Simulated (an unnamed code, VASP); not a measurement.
## HfS2 in two plane-wave programs

One calculation is typed for both programs; each brings its own data sets. How far apart do they land? The cell is taken from a series of runs on this material, whose earlier steps may have relaxed, scaled, displaced or heated it; both programs get it as it stands.

Method: plane waves, with VASP 6.6.1 beside it; PBE with D3(BJ), in the unnamed code.

## Step 1: The structure

The cell holds 9 atoms: 3 Hf and 6 S. Cell: a = 3.610 Å, b = 3.610 Å, c = 53.000 Å, α = 90.0°, β = 90.0°, γ = 120.0°. Vacuum lies along c.

## Step 2: unnamed code: zone-centre phonons, PBE with D3(BJ)

The unnamed code runs on its PAW soft_1 files.

Second derivatives magnify differences that forces hide, and they need a tight electronic threshold.

Input file input.yaml:

```yaml
crystal:
  lattice:
    - [3.6102913678, 0.0, 0.0]
    - [-1.8051456839, 3.1266040396, 0.0]
    - [0.0, 0.0, 52.9999888]
  atoms:
    - { symbol: Hf, position: [0.0, 0.0, 0.1796427189] }
    - { symbol: S, position: [0.3333333333, 0.6666666667, 0.2071015468] }
    - { symbol: S, position: [0.6666666667, 0.3333333333, 0.1521220646] }
    - { symbol: Hf, position: [0.0, 0.0, 0.2886793063] }
    - { symbol: S, position: [0.3333333333, 0.6666666667, 0.3161260335] }
    - { symbol: S, position: [0.6666666667, 0.3333333333, 0.261232579] }
    - { symbol: Hf, position: [0.0, 0.0, 0.3977158937] }
    - { symbol: S, position: [0.3333333333, 0.6666666667, 0.4252365479] }
    - { symbol: S, position: [0.6666666667, 0.3333333333, 0.3702570658] }
  periodic: [true, true, false]
kpoints:
  mp_grid: { grid: [9, 9, 1] }
hamiltonian:
  xc: pbe
  dispersion: d3bj
  pseudopotentials: { kind: paw, paw: { folder: soft_1 } }
scf:
  occupations: { method: fixed }
output:
  eigenvalues: true
phonons:
  method: dfpt
```

On the command line:

```
> dft run input.yaml --threads 8 --pin off --max-ram 20480MiB --backend cpu --events-out ev --progress --plain --runs-dir out
```

Numbers of over 12 decimals in the logs are rounded to 6 here.

Log:

```text
Warning: crystal.symmetry: narrowed to the stabiliser of the run's FFT grids — unitary ops 12 → 6. A phonons.method: dfpt run fills in the rows of the dynamical matrix that it does not solve by its symmetry operations, which is exact only for operations that map its FFT grids onto themselves: filled in by any other, the frequencies could depend on the order in which like atoms are typed, or, by more than the grids' own error, on where the crystal sits among the grids' points. Excluded: 6 operations. The run can therefore solve more perturbations, solve them on more k-points, or both, and cost more. [rest of the remark cut]
Engine: dft, aarch64-unknown-linux-gnu
Pseudopotentials: kind: paw
Pseudopotential: Hf, paw, valence charge 26, recommended cutoff 420 eV (normal), soft_1/Hf.paw
Pseudopotential: S, paw, valence charge 6, recommended cutoff 420 eV (normal), soft_1/S.paw
Functional definition: PBE
  parameter kappa = 0.804
  parameter beta = 0.066725
  exchange = pbe_x(kappa = kappa, mu = beta*pi^2/3)
  correlation = pbe_c(beta = beta)
Crystal: 9 atoms, lattice volume = 598.261 Å³
Basis set: ecut = 420 eV, 11529 PW (Γ), exchange–correlation on 50×50×720 points (8 copies of the dense FFT grid, shifted against one another)
Bands: 69, of which v1, the nominal top of the filled ones, is band 57 counted from 1 (56 counted from 0)
Symmetry: 12 space group operations
k-points: 25 of 81 (irreducible under 2 space group operations, time reversal used)
Non-local potential: Hf, projectors of the file, l = 0: 3, l = 1: 2, l = 2: 2, l = 3: 3
Non-local potential: S, projectors of the file, l = 0: 2, l = 1: 2, l = 2: 1
PAW form: soft (Blöchl's): semilocal exchange-correlation on the pseudo side does not see the compensation charge
PAW one-centre angular grid: Hf, 590 points (default); XC on 64 Gauss nodes
PAW one-centre angular grid: S, 110 points (default); XC on 64 Gauss nodes
Initial density: superposition of atomic densities (neutral atoms: chi_scale 0, normalization atom)
Initial wavefunctions: pseudopotential atomic-orbital guess
Functional: x = pbe(κ = 0.804, μ = 0.219515), c = pbe(β = 0.066725)
SCF iter   1: F=—  HF=-52598.289320 eV  |F-HF|=—  |Δ(HF+E_count)|=         —  Δρ=3.03e-2  dr2=8.77e0  ethr=3.10e-3  ⟨swp⟩=7.0  Hψ=8310  notcnv=0  defer=211
preconditioner: auto → Resta (q_TF=auto, 2.070 Å⁻¹)  ε∞=2.5  [insulator: Δε(μ)=2.070 eV  Ē_g=11.610 eV  n_scr=88 (ndim 8)  ℏωp=14.4 eV  f_vac=0.663  ε∞_Penn≈2.5  vacuum switching on, ρ_ref=9.8e-3 e/Å³]
SCF iter   2: F=—  HF=-52595.870167 eV  |F-HF|=—  |Δ(HF+E_count)|=    2.42e0  Δρ=1.19e-2  dr2=9.49e-1  ethr=3.10e-3  ⟨swp⟩=4.4  Hψ=4190  notcnv=0  defer=211
SCF iter   3: F=—  HF=-52595.712516 eV  |F-HF|=—  |Δ(HF+E_count)|=   1.58e-1  Δρ=6.01e-3  dr2=1.81e-1  ethr=8.33e-4  ⟨swp⟩=3.1  Hψ=3904  notcnv=0  defer=232
SCF iter   4: F=—  HF=-52595.718276 eV  |F-HF|=—  |Δ(HF+E_count)|=   5.76e-3  Δρ=2.57e-3  dr2=2.47e-2  ethr=1.59e-4  ⟨swp⟩=3.4  Hψ=3518  notcnv=0  defer=250
SCF iter   5: F=—  HF=-52595.723114 eV  |F-HF|=—  |Δ(HF+E_count)|=   4.84e-3  Δρ=5.53e-4  dr2=5.61e-3  ethr=2.17e-5  ⟨swp⟩=3.5  Hψ=3812  notcnv=0  defer=250
SCF iter   6: F=—  HF=-52595.721773 eV  |F-HF|=—  |Δ(HF+E_count)|=   1.34e-3  Δρ=2.79e-4  dr2=2.55e-3  ethr=4.92e-6  ⟨swp⟩=4.0  Hψ=3601  notcnv=0  defer=250
SCF iter   7: F=—  HF=-52595.721504 eV  |F-HF|=—  |Δ(HF+E_count)|=   2.68e-4  Δρ=1.18e-4  dr2=8.58e-5  ethr=2.24e-6  ⟨swp⟩=3.0  Hψ=2806  notcnv=0  defer=245
SCF iter   8: F=—  HF=-52595.721559 eV  |F-HF|=—  |Δ(HF+E_count)|=   5.51e-5  Δρ=5.03e-5  dr2=1.37e-5  ethr=7.53e-8  ⟨swp⟩=3.2  Hψ=4071  notcnv=0  defer=226
SCF iter   9: F=—  HF=-52595.721573 eV  |F-HF|=—  |Δ(HF+E_count)|=   1.35e-5  Δρ=1.78e-5  dr2=1.72e-6  ethr=1.20e-8  ⟨swp⟩=2.9  Hψ=3688  notcnv=0  defer=216
SCF iter  10: F=—  HF=-52595.721630 eV  |F-HF|=—  |Δ(HF+E_count)|=   5.72e-5  Δρ=5.99e-6  dr2=3.38e-7  ethr=1.51e-9  ⟨swp⟩=2.8  Hψ=3863  notcnv=0  defer=207
SCF iter  11: F=—  HF=-52595.721630 eV  |F-HF|=—  |Δ(HF+E_count)|=   2.48e-8  Δρ=1.59e-6  dr2=2.04e-8  ethr=2.97e-10  ⟨swp⟩=3.0  Hψ=3984  notcnv=0  defer=207
SCF iter  12: F=—  HF=-52595.721630 eV  |F-HF|=—  |Δ(HF+E_count)|=   1.14e-8  Δρ=6.75e-7  dr2=2.76e-9  ethr=1.79e-11  ⟨swp⟩=3.4  Hψ=3784  notcnv=0  defer=207
SCF iter  13: F=—  HF=-52595.721630 eV  |F-HF|=—  |Δ(HF+E_count)|=   6.55e-9  Δρ=2.74e-7  dr2=5.41e-10  ethr=2.42e-12  ⟨swp⟩=2.8  Hψ=3686  notcnv=0  defer=207
SCF iter  14: F=-52595.721630 eV  HF=-52595.721630 eV  |F-HF|=1.02e-10  |Δ(HF+E_count)|=  3.20e-10  Δρ=9.40e-8  dr2=9.30e-11  ethr=1.00e-12  ⟨swp⟩=29.6  Hψ=21082  notcnv=0
SCF 1 converged in 14 iterations: F = -52595.721630 eV  dr2 = 9.30e-11
  greatest PAW one-centre occupation: 0.999 electrons in one spin orbital (limit 2), on the Hf atom at site 6 (counted from 0), in its partial waves of l = 0
DFPT response loops at Γ: preconditioner auto → none (the input reference at scf.mixing.eps_inf says where Resta's filter doesn't serve); β = 0.50; Broyden in place of MSR1
SCF converged after 14 iterations
Free energy (F): -52595.721630 eV
Harris-Foulkes:  -52595.721630 eV  (|F-HF|=1.02e-10)
Internal energy: -52595.721630 eV  (E = F + TS)
E sigma→0 (E₀):  -52595.721630 eV
Fermi energy:    -6.308002 eV
--- Per-component energies (eV) ---
  E_band       = -2370.451784
  E_kinetic    = 1850.043845
  E_local      = -829774.819891  (includes V_loc(G=0)·N_el)
  E_nonlocal   = 390.258181
  E_hartree    = 413330.237498
  E_xc         = -1332.319863
  E_vxc        = -1259.526432  (∫ρ·V_xc dr)
  E_paw        = -26744.606613  (= ΣΔE_a)
  E_vpaw       = -236.884000  (= ΣTr[D̂ρ^β])
  E_aug_tail   = 0.000245  (compensation charges beyond the density's cutoff)
  E_ewald      = 389688.190721
  E_disp       = -2.705753  (pairwise vdW)
  E_smearing   = -0.000000  (= −TS)
  E_closure    = 0.000000  (closes the sum)
  Σ components = -52595.721630   (vs F -52595.721630, Δ=0.00e0)
--- Band table (eV; the first three rows and the last of 25) ---
  k-point 0: bands = [... 53 lower, -6.3549, -6.3549, -6.3080, -6.3080, -4.3128, -4.3128, -4.2837, -4.2837, ... 8 higher]
  k-point 1: bands = [... 53 lower, -6.7782, -6.6829, -6.6211, -6.3896, -4.3264, -4.2930, -4.2793, -3.8930, ... 8 higher]
  k-point 2: bands = [... 53 lower, -7.1128, -7.0951, -6.8520, -6.5774, -4.6400, -4.6237, -4.5994, -3.1831, ... 8 higher]
  k-point 24: bands = [... 53 lower, -8.2890, -7.4044, -7.3815, -7.3747, -3.9065, -3.8419, -3.7782, -3.5838, ... 8 higher]
--- Phonons (Γ-DFPT): 18 representative perturbations + reference, on 25 of 81 k-points (Σ response iterations 104) ---
  ASR residual: 1.226e-4 → 0.000e0 eV/Å²; symmetrization residual: 2.855e-5 eV/Å²
  The last average, over the group as it would stand without the narrowing to the FFT grids, took up to 5.261e-5 eV/Å² of the zone centre's force constants
  pairwise dispersion correction: d3bj (s6 = 1.0, s8 = 0.7875, a1 = 0.4289, a2_bohr = 4.4407), with the weights of each atom's references fixed at the reference crystal's, and the forces and stress that the weights' published response gives there kept as a pressure on the atom's counted neighbours (hamiltonian.dispersion)
  ASR residual per site (eV/Å²): 8.20e-5 4.97e-5 1.04e-4 8.06e-5 1.23e-4 1.14e-4 9.84e-5 9.22e-5 9.40e-5
  Γ frequencies (cm⁻¹): 0.00 0.00 0.00 12.53 12.53 21.47 21.47 24.04 42.16 148.77 148.77 149.81 149.81 153.93 153.93 253.95 253.95 254.38 254.38 256.17 256.17 320.85 321.28 321.70 321.75 327.78 329.28
  non-analytic LO–TO correction: not included (Born effective charges unavailable; polar crystals: no LO–TO splitting at Γ)
```

The job ended after 8.5 min (8 threads of Arm Neoverse V1, shared host; peak memory 4.3 GiB).

## Step 3: VASP: zone-centre phonons, PBE with D3(BJ)

The same cell, functional and mesh now go to VASP, with its own data sets.

Lines of VASP's logs that name or quote its potential files are left out.

Input file INCAR:

```
SYSTEM = HfS2
PREC = Accurate
ENCUT = 500
EDIFF = 1E-08
NELM = 120
ISMEAR = 0
SIGMA = 0.01
LREAL = .FALSE.
ALGO = Normal
GGA = PE
IVDW = 12
NBANDS = 42
LASPH = .TRUE.
LORBIT = 11
LWAVE = .FALSE.
LCHARG = .FALSE.
ISIF = 2
IBRION = 6
NFREE = 2
POTIM = 0.015
NSW = 1
GGA_COMPAT = .FALSE.
EFERMI = MIDGAP
NELMDL = -8
KPAR = 2
```

Input file POSCAR:

```
HfS2
1.0
    3.6102913678      0.0000000000      0.0000000000
   -1.8051456839      3.1266040396      0.0000000000
    0.0000000000      0.0000000000     52.9999888000
Hf S
3 6
Direct
    0.0000000000      0.0000000000      0.1796427189
    0.0000000000      0.0000000000      0.2886793063
    0.0000000000      0.0000000000      0.3977158937
    0.3333333333      0.6666666667      0.2071015468
    0.6666666667      0.3333333333      0.1521220646
    0.3333333333      0.6666666667      0.3161260335
    0.6666666667      0.3333333333      0.2612325790
    0.3333333333      0.6666666667      0.4252365479
    0.6666666667      0.3333333333      0.3702570658
```

Input file KPOINTS:

```
Automatic mesh
0
Gamma
9 9 1
0 0 0
```

The projector-augmented-wave data sets are Hf_pv and S (PBE family, release 64).

On the command line:

```
> mpirun -np 2 vasp_std
```

Log:

```text
[banner, memory and clock lines left out]
running    2 mpi-ranks, on    1 nodes
 distrk:  each k-point on    1 cores,    2 groups
 distr:  one band on    1 cores,    1 groups

 POSCAR found type information on POSCAR HfS
 POSCAR found :  2 types and       9 ions
 LDA part: xc-table for (Slater+PW92), standard interpolation
|                                                                             |
|           W    W    AA    RRRRR   N    N  II  N    N   GGGG   !!!           |
|           W    W   A  A   R    R  NN   N  II  NN   N  G    G  !!!           |
|           W    W  A    A  R    R  N N  N  II  N N  N  G       !!!           |
|           W WW W  AAAAAA  RRRRR   N  N N  II  N  N N  G  GGG   !            |
|           WW  WW  A    A  R   R   N   NN  II  N   NN  G    G                |
|           W    W  A    A  R    R  N    N  II  N    N   GGGG   !!!           |
|                                                                             |
|     One of the lattice vectors is very long (>50 A), but AMIN is rather     |
|     large. This can spoil convergence since charge sloshing might occur     |
|     along the long lattice vector. If problems with convergence are         |
|     observed, try to decrease AMIN to a smaller value (e.g. 0.01).          |
|     Note: This warning only applies if the self-consistency cycle is        |
|     used.                                                                   |
|                                                                             |

 POSCAR, INCAR and KPOINTS ok, starting setup
 FFT: planning ... GRIDC
 FFT: planning ... GRID_SOFT
 FFT: planning ... GRID
 WAVECAR not read
 entering main loop
       N       E                     dE             d eps       ncg     rms          rms(c)
DAV:   1     0.428928150227E+03    0.42893E+03   -0.28414E+04  1296   0.117E+03
DAV:   2    -0.176151660173E+02   -0.44654E+03   -0.43615E+03  1372   0.249E+02
DAV:   3    -0.722339683418E+02   -0.54619E+02   -0.54072E+02  1176   0.799E+01
DAV:   4    -0.739715984765E+02   -0.17376E+01   -0.17272E+01  1256   0.166E+01
DAV:   5    -0.740374541275E+02   -0.65856E-01   -0.65789E-01  1334   0.315E+00
DAV:   6    -0.740392382161E+02   -0.17841E-02   -0.17837E-02  1312   0.561E-01
DAV:   7    -0.740393224241E+02   -0.84208E-04   -0.84200E-04  1414   0.110E-01
DAV:   8    -0.740393248725E+02   -0.24484E-05   -0.24480E-05  1296   0.175E-02    0.861E+01
DAV:   9    -0.689313059713E+02    0.51080E+01   -0.15393E+01  1108   0.128E+01    0.609E+01
DAV:  10    -0.689856636341E+02   -0.54358E-01   -0.70724E+00  1194   0.106E+01    0.887E+00
DAV:  11    -0.686611520366E+02    0.32451E+00   -0.14270E+00  1114   0.494E+00    0.513E+00
DAV:  12    -0.686536091771E+02    0.75429E-02   -0.26236E-01  1354   0.183E+00    0.214E+00
DAV:  13    -0.686509225968E+02    0.26866E-02   -0.39520E-02  1130   0.679E-01    0.114E+00
DAV:  14    -0.686497006463E+02    0.12220E-02   -0.10852E-02  1210   0.378E-01    0.451E-01
[...]
DAV:  27    -0.686502067721E+02   -0.64097E-05   -0.15861E-07   906   0.692E-04    0.906E-04
DAV:  28    -0.686502073490E+02   -0.57695E-06   -0.20131E-09   742   0.206E-04    0.696E-04
DAV:  29    -0.686502097108E+02   -0.23618E-05   -0.44600E-08   910   0.406E-04    0.204E-04
DAV:  30    -0.686502104591E+02   -0.74833E-06   -0.10684E-08   822   0.215E-04    0.332E-04
DAV:  31    -0.686502107357E+02   -0.27662E-06    0.19956E-09   700   0.106E-04    0.380E-04
DAV:  32    -0.686502109960E+02   -0.26025E-06    0.23013E-09   624   0.809E-05    0.276E-04
DAV:  33    -0.686502111240E+02   -0.12808E-06    0.25657E-09   640   0.794E-05    0.190E-04
DAV:  34    -0.686502111423E+02   -0.18297E-07    0.30785E-09   506   0.516E-05    0.956E-05
[...]
DAV:  20    -0.686487257674E+02    0.34530E-07    0.32306E-09   504   0.157E-05    0.761E-06
DAV:  21    -0.686487257665E+02    0.84765E-09    0.32472E-09   522   0.121E-05
  16 F= -.71355754E+02 E0= -.71355754E+02  d E =0.000000E+00
[...]
17 F= -.71353716E+02 E0= -.71353716E+02  d E =0.000000E+00
[...]
18 F= -.71355379E+02 E0= -.71355379E+02  d E =0.000000E+00
[...]
19 F= -.71355379E+02 E0= -.71355379E+02  d E =0.000000E+00
[...]
20 F= -.71353680E+02 E0= -.71353680E+02  d E =0.000000E+00
 Finite differences progress:
  Degree of freedom:  10/ 10
  Displacement:        1/  2
  Total:              19/ 20
 bond charge predicted
       N       E                     dE             d eps       ncg     rms          rms(c)
DAV:   1    -0.686473995524E+02    0.35737E-03   -0.10203E+00  1016   0.289E+00    0.109E+00
DAV:   2    -0.686503178964E+02   -0.29183E-02   -0.38480E-02  1224   0.756E-01    0.592E-01
DAV:   3    -0.686502583392E+02    0.59557E-04   -0.15256E-03  1188   0.173E-01    0.353E-01
DAV:   4    -0.686502079958E+02    0.50343E-04   -0.38089E-04  1140   0.840E-02    0.137E-01
DAV:   5    -0.686502138725E+02   -0.58767E-05   -0.84934E-05  1222   0.563E-02    0.562E-02
DAV:   6    -0.686502144875E+02   -0.61504E-06   -0.34814E-05  1090   0.207E-02    0.434E-02
DAV:   7    -0.686502143336E+02    0.15389E-06   -0.18563E-06  1278   0.497E-03    0.340E-02
DAV:   8    -0.686502139579E+02    0.37576E-06   -0.11672E-06  1148   0.578E-03    0.258E-02
DAV:   9    -0.686502145657E+02   -0.60785E-06   -0.30708E-06  1152   0.704E-03    0.131E-02
DAV:  10    -0.686502147692E+02   -0.20348E-06   -0.58842E-07  1044   0.294E-03    0.853E-03
DAV:  11    -0.686502150507E+02   -0.28154E-06   -0.73919E-08  1076   0.103E-03    0.504E-03
DAV:  12    -0.686502152752E+02   -0.22443E-06   -0.93780E-09   684   0.589E-04    0.291E-03
DAV:  13    -0.686502154478E+02   -0.17264E-06   -0.12773E-08   750   0.458E-04    0.161E-03
DAV:  14    -0.686502156188E+02   -0.17102E-06   -0.23867E-09   666   0.347E-04    0.131E-03
DAV:  15    -0.686502157552E+02   -0.13640E-06   -0.10471E-09   610   0.276E-04    0.123E-03
DAV:  16    -0.686502158616E+02   -0.10639E-06    0.11541E-09   632   0.200E-04    0.581E-04
DAV:  17    -0.686502159486E+02   -0.86980E-07    0.18191E-09   608   0.140E-04    0.291E-04
DAV:  18    -0.686502160189E+02   -0.70337E-07    0.25295E-09   592   0.112E-04    0.103E-04
DAV:  19    -0.686502161163E+02   -0.97330E-07    0.20628E-09   650   0.977E-05    0.257E-04
DAV:  20    -0.686502161754E+02   -0.59110E-07    0.25673E-09   608   0.820E-05    0.394E-05
DAV:  21    -0.686502162050E+02   -0.29657E-07    0.30126E-09   568   0.399E-05    0.830E-05
DAV:  22    -0.686502162194E+02   -0.14368E-07    0.31606E-09   510   0.267E-05    0.746E-05
DAV:  23    -0.686502162693E+02   -0.49875E-07    0.23958E-09   648   0.492E-05    0.456E-05
DAV:  24    -0.686502162783E+02   -0.89894E-08    0.31437E-09   572   0.243E-05
  21 F= -.71355722E+02 E0= -.71355722E+02  d E =0.000000E+00
 Finite differences progress:
  Degree of freedom:  10/ 10
  Displacement:        2/  2
  Total:              20/ 20
```

(Continued in part 2 of 2.)

[Lines on the potential files, build, host, timing and source positions are cut from VASP's logs without a mark.]

[Logs are printed without paths, hosts, clocks, repeated set-up lines and the standing remarks that a program may print on its own settings, such as how far it seeks lower states.]

[Hosts, paths, dates, database ids (printed as entryN), source tags and the programs' standing remarks are cut or masked in the printed files.]

[VASP runs that did not converge can be left out without a line of their own.]
